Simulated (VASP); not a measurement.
# PdS2 in VASP: further runs

One slab, PdS2, is run at these levels: PBE+D3(BJ); tasks: single point.

Program: VASP 6.6.1. These are calculated values, not measurements. Logs are shortened: lines on timing, memory, paths and dates and some standing lists are left out, and cuts for length are marked.

### Step 1. The slab as given

The cell holds a slab with vacuum, 3 atoms: a = 3.512 Å, b = 3.512 Å, c = 32.000 Å, α = 90.00°, β = 90.00°, γ = 120.00°.

The cell was built by a generator and needn't be a form met in nature.

### Step 2. Single point, PBE+D3(BJ)

Input file INCAR:

```
SYSTEM = PdS2
ALGO     = Normal         ! electronic algorithm
DIPOL    = 0.5 0.5 0.500
EDIFF    = 1E-7           ! SCF threshold, eV
ENCUT    = 520            ! plane-wave cutoff, eV
GGA      = PE             ! functional
IDIPOL   = 3            
ISIF     = 2              ! what is computed and relaxed
ISMEAR   = 0              ! smearing method
IVDW     = 12             ! dispersion correction
LASPH    = .TRUE.         ! aspherical terms in the spheres
LCHARG   = .TRUE.         ! write CHGCAR
LDIPOL   = .TRUE.       
LELF     = .TRUE.         ! ELF
LREAL    = .FALSE.        ! projectors in reciprocal space
LVACPOTAV= .TRUE.       
LVHAR    = .TRUE.       
LWAVE    = .FALSE.        ! write WAVECAR
NBANDS   = 18             ! bands
NELM     = 80             ! most SCF steps
PREC     = Accurate       ! precision mode
SIGMA    = 0.02           ! smearing width, eV
```

Input file KPOINTS:

```
k-points
0
G
  9 9 1
  0 0 0
```

Input file POSCAR:

```
PdS2
1.0
    3.5116056097      0.0000000000      0.0000000000
   -1.7558028048      3.0411396660      0.0000000000
    0.0000000000      0.0000000000     32.0000000000
Pd S
1 2
Direct
    0.0000000000      0.0000000000      0.5000000000
    0.3333333333      0.6666666667      0.5393065455
    0.6666666667      0.3333333333      0.4606934545
```

Potentials or basis: VASP PAW PBE potentials, release 64 (Pd, S).

The run is started by

```console
> cat potpaw_PBE.64/Pd/POTCAR potpaw_PBE.64/S/POTCAR > POTCAR
> mpirun -np 1 vasp_std > vasp.out
```

OUTCAR:

```text
SYSTEM = PdS2
   EDIFF = 1E-7
   ENCUT = 520
   GGA = PE
   ISIF = 2
   ISMEAR = 0
   IVDW = 12
   LASPH = .TRUE.
   LREAL = .FALSE.
   NELM = 80
   PREC = Accurate
 IVDW          = 12

 ion  position               nearest neighbor table
   1  0.000  0.000  0.500-   2 2.39   3 2.39   2 2.39   3 2.39   3 2.39   2 2.39
   2  0.333  0.667  0.539-   1 2.39   1 2.39   1 2.39
   3  0.667  0.333  0.461-   1 2.39   1 2.39   1 2.39

  LATTYP: Found a hexagonal cell.
 ALAT       =     3.5116056097
 C/A-ratio  =     9.1126406427

  Lattice vectors:

 A1 = (   3.5116056097,   0.0000000000,   0.0000000000)
 A2 = (  -1.7558028048,   3.0411396660,   0.0000000000)
 A3 = (   0.0000000000,   0.0000000000,  32.0000000000)

Analysis of symmetry for initial positions (statically):
=====================================================================
 Subroutine PRICEL returns:
 Original cell was already a primitive cell.

 Routine SETGRP: Setting up the symmetry group for a
 hexagonal supercell.

 Subroutine GETGRP returns: Found 12 space group operations
 (whereof 12 operations were pure point group operations)
 out of a pool of 24 trial point group operations.

The static configuration has the point symmetry D_3d.

Analysis of symmetry for dynamics (positions and initial velocities):
=====================================================================
 Subroutine PRICEL returns:
 Original cell was already a primitive cell.

 Routine SETGRP: Setting up the symmetry group for a
 hexagonal supercell.

 Subroutine GETGRP returns: Found 12 space group operations
 (whereof 12 operations were pure point group operations)
 out of a pool of 24 trial point group operations.

The dynamic configuration has the point symmetry D_3d.

 Subroutine INISYM returns: Found 12 space group operations
 (whereof 12 operations are pure point group operations),
 and found     1 'primitive' translations

----------------------------------------------------------------------------------------

                                     Primitive cell

  volume of cell :     341.7371

  direct lattice vectors                    reciprocal lattice vectors
     3.511605610  0.000000000  0.000000000     0.284770020  0.164412048  0.000000000
    -1.755802805  3.041139666  0.000000000     0.000000000  0.328824096  0.000000000
     0.000000000  0.000000000 32.000000000     0.000000000  0.000000000  0.031250000

  length of vectors
     3.511605610  3.511605610 32.000000000     0.328824096  0.328824096  0.031250000

  position of ions in fractional coordinates (direct lattice)
     0.000000000  0.000000000  0.500000000
     0.333333333  0.666666667  0.539306545
     0.666666667  0.333333333  0.460693455

  ion indices of the primitive-cell ions
   primitive index   ion index
                 1           1
                 2           2
                 3           3

----------------------------------------------------------------------------------------

 KPOINTS: k-points

Automatic generation of k-mesh.
 Grid dimensions read from file:
 generate k-points for:    9    9    1

 Generating k-lattice:

  Cartesian coordinates                     Fractional coordinates (reciprocal lattice)
     0.031641113  0.018268005  0.000000000     0.111111111  0.000000000  0.000000000
     0.000000000  0.036536011  0.000000000     0.000000000  0.111111111  0.000000000
     0.000000000  0.000000000  0.031250000     0.000000000  0.000000000  1.000000000

  Length of vectors
     0.036536011  0.036536011  0.031250000

  Shift w.r.t. Gamma in fractional coordinates (k-lattice)
     0.000000000  0.000000000  0.000000000

 Subroutine IBZKPT returns following result:
 ===========================================

 Found     12 irreducible k-points:

 Following reciprocal coordinates:
            Coordinates               Weight
  0.000000  0.000000  0.000000      1.000000
  0.111111  0.000000  0.000000      6.000000
  0.222222  0.000000  0.000000      6.000000
  0.333333 -0.000000  0.000000      6.000000
  0.444444  0.000000  0.000000      6.000000
  0.111111  0.111111  0.000000      6.000000
  0.222222  0.111111  0.000000     12.000000
  0.333333  0.111111  0.000000     12.000000
  0.444444  0.111111  0.000000      6.000000
  0.222222  0.222222  0.000000      6.000000
  0.333333  0.222222  0.000000     12.000000
  0.333333  0.333333  0.000000      2.000000
   k-points           NKPTS =     12   k-points in BZ     NKDIM =     12   number of bands    NBANDS=     18
   number of dos      NEDOS =    301   number of ions     NIONS =      3
   total plane-waves  NPLWV = 188160
   dimension x,y,z NGX =    28 NGY =   28 NGZ =  240
   dimension x,y,z NGXF=    56 NGYF=   56 NGZF=  480
   ions per type =               1   2
   NGX,Y,Z   is equivalent  to a cutoff of  13.26, 13.26, 12.47 a.u.
   NGXF,Y,Z  is equivalent  to a cutoff of  26.51, 26.51, 24.94 a.u.
 SYSTEM =  PdS2
   PREC   = accura    normal or accurate (medium, high low for compatibility)
   ISTART =      0    job   : 0-new  1-cont  2-samecut
   ICHARG =      2    charge: 1-file 2-atom 10-const
   ISPIN  =      1    spin polarized calculation?
   LNONCOLLINEAR =      F non collinear calculations
   LSORBIT =      F    spin-orbit coupling
   LASPH  =      T    aspherical Exc in radial PAW
   ENCUT  =  520.0 eV  38.22 Ry    6.18 a.u.   6.53  6.53 59.50*2*pi/ulx,y,z
   NELM   =     80;   NELMIN=  2; NELMDL= -5     # of ELM steps
   EDIFF  = 0.1E-06   stopping-criterion for ELM
   LREAL  =      F    real-space projection
   EDIFFG = 0.1E-05   stopping-criterion for IOM
   NSW    =      0    number of steps for IOM
   IBRION =     -1    ionic relax: 0-MD 1-quasi-New 2-CG
   NFREE  =      0    steps in history (QN), initial steepest desc. (CG)
   ISIF   =      2    stress and relaxation
   ISYM   =      2    0-nonsym 1-usesym 2-fastsym
   POTIM  = 0.5000    time-step for ionic-motion
   TEBEG  =    0.0;   TEEND  =   0.0 temperature during run
   PSTRESS=    0.0 pullay stress
   NELECT =      22.0000    total number of electrons
   NUPDOWN=      -1.0000    fix difference up-down
   EMIN   =  10.00;   EMAX   =-10.00  energy-range for DOS
   EFERMI =   0.00;   METHOD = LEGACY
   ISMEAR =     0;   SIGMA  =   0.02  broadening in eV -4-tet -1-fermi 0-gaus
   EFERMI_NEDOS =   21; number of points for ismear=-14 and -15
   IALGO  =     38    algorithm
   IMIX   =      4    mixing-type and parameters
     AMIX     =   0.40;   BMIX     =  1.00
     AMIX_MAG =   1.60;   BMIX_MAG =  1.00
  volume/ion in A,a.u.               =     113.91       768.72
  Fermi-wavevector in a.u.,A,eV,Ry     =   0.656123  1.239892  5.857266  0.430497
  Thomas-Fermi vector in A             =   1.727215
   LORBIT       =      0    0 simple, 1 ext, 2 COOP (PROOUT), +10 PAW based schemes
   GGA     = PE    functional components
   LHFCALC =     F    Hartree Fock is set to
   AEXX    =    0.0000 exact exchange contribution
   IVDW    =    12    specifies the selected vdW correction
   LEPSILON=     F    determine dielectric tensor
   LRPA    =     F    only Hartree local field effects (RPA)
 non-spin polarized calculation
 Gauss-broadening in eV      SIGMA  =   0.02
  energy-cutoff  :      520.00
  volume of cell :      341.74
 maximum number of plane-waves:      9287
 NGX is ok and might be reduce to    28
   NGX = 13   NGY = 13   NGZ =119

 dipolmoment           0.000000      0.000000      0.000000 electrons x Angstroem

 number of electron      21.9999994 magnetization

 dipolmoment           0.000000      0.000000     -0.000000 electrons x Angstroem

 Free energy of the ion-electron system (eV)
  ---------------------------------------------------
  ext. energy  EPLUGINS =         0.00000000
  ---------------------------------------------------
  free energy    TOTEN  =       -13.97897460 eV

  energy without entropy =      -13.97897460  energy(sigma->0) =      -13.97897460

 E-fermi :  -4.2544     XC(G=0):  -2.0686

 val. band max:       -4.3712202130   @ k =   0.0000   0.0000   0.0000
 cond. band min:      -3.1574353908   @ k =   0.2222   0.0000   0.0000
 fundamental gap:      1.2137848222
 Fermi energy:        -4.2543863478

 k-point     1 :       0.0000    0.0000    0.0000
  band No.  band energies     occupation
      1     -17.9388      2.00000
      2     -16.1607      2.00000
      3      -9.5517      2.00000
      4      -9.5517      2.00000
      5      -9.4064      2.00000
      6      -7.4103      2.00000
[... 10 lines left out ...]
     17       2.0636      0.00000
     18       2.2551      0.00000

 k-point     2 :       0.1111    0.0000    0.0000
  band No.  band energies     occupation
      1     -17.8032      2.00000
      2     -16.1654      2.00000
      3      -9.5669      2.00000
      4      -9.4738      2.00000
      5      -9.2694      2.00000
      6      -7.5691      2.00000
[... 10 lines left out ...]
     17       2.3760      0.00000
     18       2.6834      0.00000

 k-point     3 :       0.2222    0.0000    0.0000
  band No.  band energies     occupation
      1     -17.4290      2.00000
      2     -16.1818      2.00000
      3      -9.5450      2.00000
      4      -9.2936      2.00000
      5      -8.8959      2.00000
      6      -8.1067      2.00000
[... 10 lines left out ...]
     17       2.9349      0.00000
     18       3.0407      0.00000

 k-point     4 :       0.3333   -0.0000    0.0000
  band No.  band energies     occupation
      1     -16.9295      2.00000
      2     -16.2106      2.00000
      3      -9.5773      2.00000
      4      -9.1562      2.00000
      5      -8.7953      2.00000
      6      -8.2892      2.00000
[... 123 lines left out ...]
      4      -9.2795      2.00000
      5      -8.4145      2.00000
      6      -8.1739      2.00000
[... 10 lines left out ...]
     17       4.3639      0.00000
     18       4.4400      0.00000

 k-point    11 :       0.3333    0.2222    0.0000
  band No.  band energies     occupation
      1     -16.3685      2.00000
      2     -16.2468      2.00000
      3      -9.5938      2.00000
      4      -9.2729      2.00000
      5      -8.3655      2.00000
      6      -7.9501      2.00000
[... 10 lines left out ...]
     17       5.0250      0.00000
     18       5.2899      0.00000

 k-point    12 :       0.3333    0.3333    0.0000
  band No.  band energies     occupation
      1     -16.2543      2.00000
      2     -16.2543      2.00000
      3      -9.2996      2.00000
      4      -9.2996      2.00000
      5      -8.7730      2.00000
      6      -7.8882      2.00000
[... 10 lines left out ...]
     17       5.2410      0.00000
     18       5.5908      0.00000

------------------------ aborting loop because EDIFF is reached ----------------------------------------

 vacuum level on the upper side and lower side of the slab       (xc-potential included)        -0.093        -0.093

 Edisp (eV)   -0.78891

 E8    (eV) :    -0.3334

  FORCE on cell =-STRESS in cart. coord.  units (eV):
  Direction    XX          YY          ZZ          XY          YZ          ZX
  --------------------------------------------------------------------------------------
  -------------------------------------------------------------------------------------
  Total      -0.13039    -0.13039    -0.09451    -0.00000     0.00000    -0.00000
  in kB      -0.61132    -0.61132    -0.44307    -0.00000     0.00000    -0.00000
  external pressure =       -0.56 kB  Pullay stress =        0.00 kB

 VOLUME and BASIS-vectors are now :
 -----------------------------------------------------------------------------
  energy-cutoff  :      520.00
  volume of cell :      341.74
      direct lattice vectors                 reciprocal lattice vectors
     3.511605610  0.000000000  0.000000000     0.284770020  0.164412048  0.000000000
    -1.755802805  3.041139666  0.000000000     0.000000000  0.328824096  0.000000000
     0.000000000  0.000000000 32.000000000     0.000000000  0.000000000  0.031250000

 POSITION                                       TOTAL-FORCE (eV/Angst)
 -----------------------------------------------------------------------------------
      0.00000      0.00000     16.00000         0.000000      0.000000      0.000000
     -0.00000      2.02743     17.25781        -0.000000      0.000000     -0.027911
      1.75580      1.01371     14.74219         0.000000      0.000000      0.027911
 -----------------------------------------------------------------------------------
    total drift:                                0.000000     -0.000000      0.000000

  FREE ENERGIE OF THE ION-ELECTRON SYSTEM (eV)
  ---------------------------------------------------
  free  energy   TOTEN  =       -14.7678844166 eV

  energy  without entropy=      -14.7678844166  energy(sigma->0) =      -14.76788442

 vacuum level on the upper side and lower side of the slab         1.895         1.895
```

Run time: 2.3 min. Hardware: 1 thread of Intel Xeon Platinum 8488C (Sapphire Rapids), shared host; peak memory 0.47 GiB.

What came out:

```
Free energy                            : -14.7679 eV
Largest force                          : 0.028 eV/Å
Band gap on the k mesh                 : 1.21 eV, indirect (least direct gap 1.45 eV)
Dispersion energy per atom             : -0.263 eV
Ionisation potential of the upper face : 6.27 eV
```

Forces on the atoms (eV/Å):
```
Pd   0.000  0.000  0.000
S    0.000  0.000 -0.028
S    0.000  0.000  0.028
```

Expect the measured gap to be larger: semilocal functionals such as PBE lack the derivative discontinuity.

(Part 1 of 2 ends here.)
